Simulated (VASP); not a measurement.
The input files of a VASP run:

### POSCAR
```
KNbO3
36.08760
  0.1108349405   0.0000000000   0.0000000000
  0.0000000000   0.1108349405   0.0000000000
  0.0000000000   0.0000000000   0.5000000000
K Nb O
2 2 6
Direct
  0.0000000000   0.0000000000   0.4441750000
  0.0000000000   0.0000000000   0.6674760000
  0.5000000000   0.5000000000   0.3325240000
  0.5000000000   0.5000000000   0.5558250000
  0.0000000000   0.5000000000   0.3325240000
  0.5000000000   0.0000000000   0.3325240000
  0.5000000000   0.5000000000   0.4441750000
  0.0000000000   0.5000000000   0.5558250000
  0.5000000000   0.0000000000   0.5558250000
  0.5000000000   0.5000000000   0.6674760000
```

File KPOINTS:
```
Automatic
0
Gamma
4 4 1
0 0 0
```

### INCAR
```
ISIF = 2
ISMEAR = 0
NELM = 100
LREAL = F   # projection in real space or not
LCHARG = F
LWAVE = F
SYSTEM = KNbO3
SIGMA = 0.1
ENCUT = 400   # plane-wave cut-off (eV)
LMAXMIX = 4   # l cut-off of mixed one-centre charges
ALGO = Normal
LASPH = T
PREC = Accurate
GGA = RE   # revPBE
EDIFF = 1E-10   # SCF stop (eV)
```

POTCAR, in this order: K_sv Nb_sv O (PBE.64 set). Program: vasp_std.

Task: Translate this revPBE calculation to Quantum ESPRESSO's pw.x.

Result: One equivalent input (not run):
```
&CONTROL
  calculation = 'scf'
  pseudo_dir = './pseudo'
  outdir = './out'
  tprnfor = .true.
  tstress = .true.
/
&SYSTEM
  ibrav = 0
  nat = 10
  ntyp = 3
  ecutwfc = 84
  occupations = 'smearing'
  smearing = 'gaussian'
  degauss = 0.00735
  input_dft = 'revpbe'
/
&ELECTRONS
  conv_thr = 7.3e-12
  electron_maxstep = 100
/
ATOMIC_SPECIES
  K 39.098 K.upf
  Nb 92.906 Nb.upf
  O 15.999 O.upf
CELL_PARAMETERS angstrom
     3.9997670    0.0000000    0.0000000
     0.0000000    3.9997670    0.0000000
     0.0000000    0.0000000   18.0438000
ATOMIC_POSITIONS crystal
  K    0.0000000  0.0000000  0.4441750
  K    0.0000000  0.0000000  0.6674760
  Nb   0.5000000  0.5000000  0.3325240
  Nb   0.5000000  0.5000000  0.5558250
  O    0.0000000  0.5000000  0.3325240
  O    0.5000000  0.0000000  0.3325240
  O    0.5000000  0.5000000  0.4441750
  O    0.0000000  0.5000000  0.5558250
  O    0.5000000  0.0000000  0.5558250
  O    0.5000000  0.5000000  0.6674760
K_POINTS automatic
  4 4 1 0 0 0
```
The two are equivalent in intent, not identical: the potentials are each code's own (VASP's PAW set, PseudoDojo norm-conserving files in pw.x), so ENCUT and ecutwfc are chosen apart and not converted; conv_thr bounds pw.x's estimated SCF error, while EDIFF bounds the energy change between steps.

The cell is a sheet with vacuum, built from a database entry that may be metastable or hypothetical.
